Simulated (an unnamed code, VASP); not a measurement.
## Cross-check of WS2 between VASP and the unnamed code

Aim: how closely do two programs agree when they are given the same cell, functional and k mesh? The cell is taken from a series of runs on this material, whose earlier steps may have relaxed, scaled, displaced or heated it; both programs get it as it stands.

Calculated with the unnamed code; plane waves, with VASP 6.6.1 beside it; PBEsol.

### Step 1. The starting structure

The cell holds 3 atoms: 1 W and 2 S. Cell: a = 3.239 Å, b = 3.239 Å, c = 29.504 Å, α = 90.0°, β = 90.0°, γ = 120.0°. Vacuum lies along c.

### Step 2. The unnamed code: zone-centre phonons, PBEsol, pair 1

The unnamed code runs on its PAW soft_1 files.

Second derivatives magnify differences that forces hide, and they need a tight electronic threshold.

The input, input.yaml:

```yaml
crystal:
  lattice:
    - [3.2386715586, 0.0, 0.0]
    - [-1.6193357793, 2.8047718443, 0.0]
    - [0.0, 0.0, 29.504]
  atoms:
    - { symbol: W, position: [0.0, 0.0, 0.3389370933] }
    - { symbol: S, position: [0.3333333333, 0.6666666667, 0.3910457271] }
    - { symbol: S, position: [0.6666666667, 0.3333333333, 0.2868284595] }
  periodic: [true, true, false]
kpoints:
  mp_grid: { grid: [15, 15, 1] }
hamiltonian:
  xc: pbesol
  pseudopotentials: { kind: paw, paw: { folder: soft_1 }, xc_functional: pbe }
scf:
  occupations: { method: methfessel_paxton, width: 0.2 }
output:
  eigenvalues: true
phonons:
  method: dfpt
```

Run with:

```
$ dft run input.yaml --threads 4 --pin off --max-ram 16384MiB --backend cpu --events-out ev --progress --plain --runs-dir out
```

Numbers of over 12 decimals in the logs are rounded to 6 here.

What it wrote:

```text
Warning: crystal.symmetry: narrowed to the stabiliser of the run's FFT grids — unitary ops 12 → 6. A phonons.method: dfpt run fills in the rows of the dynamical matrix that it does not solve by its symmetry operations, which is exact only for operations that map its FFT grids onto themselves: filled in by any other, the frequencies could depend on the order in which like atoms are typed, or, by more than the grids' own error, on where the crystal sits among the grids' points. Excluded: 6 operations. The run can therefore solve more perturbations, solve them on more k-points, or both, and cost more. [rest of the remark cut]
Engine: dft, aarch64-unknown-linux-gnu
Pseudopotentials: kind: paw
Pseudopotential: W, paw, valence charge 14, recommended cutoff 420 eV (normal), soft_1/W.paw
Pseudopotential: S, paw, valence charge 6, recommended cutoff 420 eV (normal), soft_1/S.paw
Functional definition: PBEsol
  exchange = pbesol_x
  correlation = pbesol_c
Crystal: 3 atoms, lattice volume = 268.007 Å³
Basis set: ecut = 420 eV, 5343 PW (Γ), exchange–correlation on 48×48×400 points (8 copies of the dense FFT grid, shifted against one another)
Bands: 17, of which v1, the nominal top of the filled ones, is band 13 counted from 1 (12 counted from 0)
Symmetry: 12 space group operations
k-points: 64 of 225 (irreducible under 2 space group operations, time reversal used)
Non-local potential: W, projectors of the file, l = 0: 3, l = 1: 2, l = 2: 2, l = 3: 1
Non-local potential: S, projectors of the file, l = 0: 2, l = 1: 2, l = 2: 1
PAW form: soft (Blöchl's): semilocal exchange-correlation on the pseudo side does not see the compensation charge
PAW frozen core: W, regenerated for the run's functional, and the local potential with it (the file was generated under x = pbe(κ = 0.804, μ = 0.219515), c = pbe(β = 0.066725))
PAW frozen core: S, regenerated for the run's functional, and the local potential with it (the file was generated under x = pbe(κ = 0.804, μ = 0.219515), c = pbe(β = 0.066725))
PAW one-centre angular grid: W, 590 points (default); XC on 64 Gauss nodes
PAW one-centre angular grid: S, 110 points (default); XC on 64 Gauss nodes
Initial density: superposition of atomic densities (neutral atoms: chi_scale 0, normalization atom)
Initial wavefunctions: pseudopotential atomic-orbital guess
Functional: x = pbesol(κ = 0.804, μ = 0.123457), c = pbesol(β = 0.046)
SCF iter   1: F=—  HF=-12029.546814 eV  |F-HF|=—  |Δ(HF+E_count)|=         —  Δρ=2.07e-2  dr2=1.34e0  ethr=3.10e-3  ⟨swp⟩=15.9  Hψ=11656  notcnv=0
preconditioner: auto → LDOS  [insulator: Δε(μ)=0.174 eV  Ē_g=8.789 eV  σ=0.200 eV  W_gap=0.66  n_scr=16 (ndim 8)  ℏωp=9.6 eV  f_vac=0.758  D(μ)=0.75/eV (n_scr^D=6)  ε∞_Penn≈2.2  β→1.0]
SCF iter   2: F=—  HF=-12029.321610 eV  |F-HF|=—  |Δ(HF+E_count)|=   2.25e-1  S|Δr|=    0.00e0  Δρ=1.19e-2  dr2=5.90e-1  ethr=3.10e-3  ⟨swp⟩=4.8  Hψ=3844  notcnv=0
SCF iter   3: F=—  HF=-12029.117078 eV  |F-HF|=—  |Δ(HF+E_count)|=   2.05e-1  S|Δr|=    0.00e0  Δρ=2.25e-3  dr2=1.94e-2  ethr=2.27e-3  ⟨swp⟩=3.5  Hψ=2868  notcnv=0
SCF iter   4: F=—  HF=-12029.114495 eV  |F-HF|=—  |Δ(HF+E_count)|=   2.58e-3  S|Δr|=    0.00e0  Δρ=6.73e-4  dr2=1.51e-3  ethr=7.46e-5  ⟨swp⟩=3.5  Hψ=2715  notcnv=0
SCF iter   5: F=—  HF=-12029.114085 eV  |F-HF|=—  |Δ(HF+E_count)|=   4.10e-4  S|Δr|=    0.00e0  Δρ=1.38e-4  dr2=2.97e-5  ethr=5.81e-6  ⟨swp⟩=3.8  Hψ=2562  notcnv=0
SCF iter   6: F=—  HF=-12029.114098 eV  |F-HF|=—  |Δ(HF+E_count)|=   1.38e-5  S|Δr|=    0.00e0  Δρ=2.46e-5  dr2=3.26e-6  ethr=1.14e-7  ⟨swp⟩=4.1  Hψ=2990  notcnv=0
SCF iter   7: F=—  HF=-12029.114104 eV  |F-HF|=—  |Δ(HF+E_count)|=   6.00e-6  S|Δr|=    0.00e0  Δρ=5.26e-6  dr2=4.84e-8  ethr=1.25e-8  ⟨swp⟩=3.2  Hψ=1977  notcnv=0
SCF iter   8: F=—  HF=-12029.113984 eV  |F-HF|=—  |Δ(HF+E_count)|=   1.20e-4  S|Δr|=    0.00e0  Δρ=9.53e-7  dr2=1.66e-9  ethr=1.86e-10  ⟨swp⟩=4.2  Hψ=2957  notcnv=0
SCF iter   9: F=—  HF=-12029.113984 eV  |F-HF|=—  |Δ(HF+E_count)|=   1.11e-8  S|Δr|=    0.00e0  Δρ=1.55e-7  dr2=4.39e-11  ethr=6.37e-12  ⟨swp⟩=3.5  Hψ=2528  notcnv=0
SCF iter  10: F=-12029.113984 eV  HF=-12029.113984 eV  |F-HF|=4.73e-11  |Δ(HF+E_count)|=  5.53e-10  S|Δr|=    0.00e0  Δρ=2.24e-8  dr2=1.28e-12  ethr=1.00e-12  ⟨swp⟩=16.3  Hψ=9969  notcnv=0
SCF 1 converged in 10 iterations: F = -12029.113984 eV  dr2 = 1.28e-12
  greatest PAW one-centre occupation: 0.999 electrons in one spin orbital (limit 2), on the W atom at site 0 (counted from 0), in its partial waves of l = 0
DFPT response loops at Γ: preconditioner auto → none (partly filled bands, converged f_vac=0.765); β = 0.50; Broyden in place of MSR1
SCF converged after 10 iterations
Stability not checked: this state was not tested for a lower state beside it, because cold or Methfessel-Paxton smearing, or corrected tetrahedra, fill the levels in a way that the test cannot read (fill_not_monotonic; see scf.lower_state_search)
Free energy (F): -12029.113984 eV
Harris-Foulkes:  -12029.113984 eV  (|F-HF|=4.73e-11)
Internal energy: -12029.117381 eV  (E = F + TS)
E sigma→0 (E₀):  -12029.114833 eV
Entropy (-TS):   0.003396 eV (1.132 meV/atom)
Fermi energy:    -4.892419 eV
Step filling:    the computed levels leave a gap of 0.0452 eV = 0.2 smearing widths at the electron count; against every level under it full and every level over it empty, smearing changes F+E_penalty+E_count by +0.364 meV and its σ→0 estimate by -0.486 meV
--- Per-component energies (eV) ---
  E_band       = -623.765936
  E_kinetic    = 632.391769
  E_local      = -41698.583956  (includes V_loc(G=0)·N_el)
  E_nonlocal   = 46.887370
  E_hartree    = 20487.231157
  E_xc         = -441.309390
  E_vxc        = -395.478235  (∫ρ·V_xc dr)
  E_paw        = -9635.609390  (= ΣΔE_a)
  E_vpaw       = -183.445264  (= ΣTr[D̂ρ^β])
  E_aug_tail   = 0.000153  (compensation charges beyond the density's cutoff)
  E_ewald      = 18579.529149
  E_core_change = 0.345757  (= ΣΔE_core)
  E_smearing   = 0.003396  (= −TS)
  E_closure    = -0.000000  (closes the sum)
  Σ components = -12029.113984   (vs F -12029.113984, Δ=0.00e0)
--- Band table (eV; the first three rows and the last of 64) ---
  k-point 0: bands = [... 9 lower, -8.0169, -5.8416, -5.8416, -5.5984, -5.5984, -5.5861, -1.4388, -1.4388]
  k-point 1: bands = [... 9 lower, -7.8057, -6.5542, -6.3177, -5.7116, -5.1181, -5.0780, -1.7030, -1.4763]
  k-point 2: bands = [... 9 lower, -7.7299, -7.3802, -6.8162, -5.8532, -4.6856, -4.6114, -2.1416, -1.5340]
  k-point 63: bands = [... 9 lower, -9.4760, -9.1857, -8.0147, -5.2143, -4.5621, -3.0679, -2.3589, -0.3311]
--- Phonons (Γ-DFPT): 6 representative perturbations + reference, on 64 of 225 k-points (Σ response iterations 30) ---
  ASR residual: 3.966e-5 → 0.000e0 eV/Å²; symmetrization residual: 1.589e-5 eV/Å²
  The last average, over the group as it would stand without the narrowing to the FFT grids, took up to 1.302e-6 eV/Å² of the zone centre's force constants
  ASR residual per site (eV/Å²): 3.97e-5 1.89e-5 1.57e-5
  Γ frequencies (cm⁻¹): 0.00 0.00 0.00 229.15 229.15 273.81 273.81 368.40 375.16
  non-analytic LO–TO correction: not included (Born effective charges unavailable; polar crystals: no LO–TO splitting at Γ)
```

The job ended after 61 s (4 threads of Arm Neoverse V1, shared host; peak memory 1.3 GiB).

(Continued in part 2 of 3.)

[Lines on the potential files, build, host, timing and source positions are cut from VASP's logs without a mark.]

[Logs are printed without paths, hosts, clocks, repeated set-up lines and the standing remarks that a program may print on its own settings, such as how far it seeks lower states.]

[Hosts, paths, dates, database ids (printed as entryN), source tags and the programs' standing remarks are cut or masked in the printed files.]

[VASP runs that did not converge can be left out without a line of their own.]
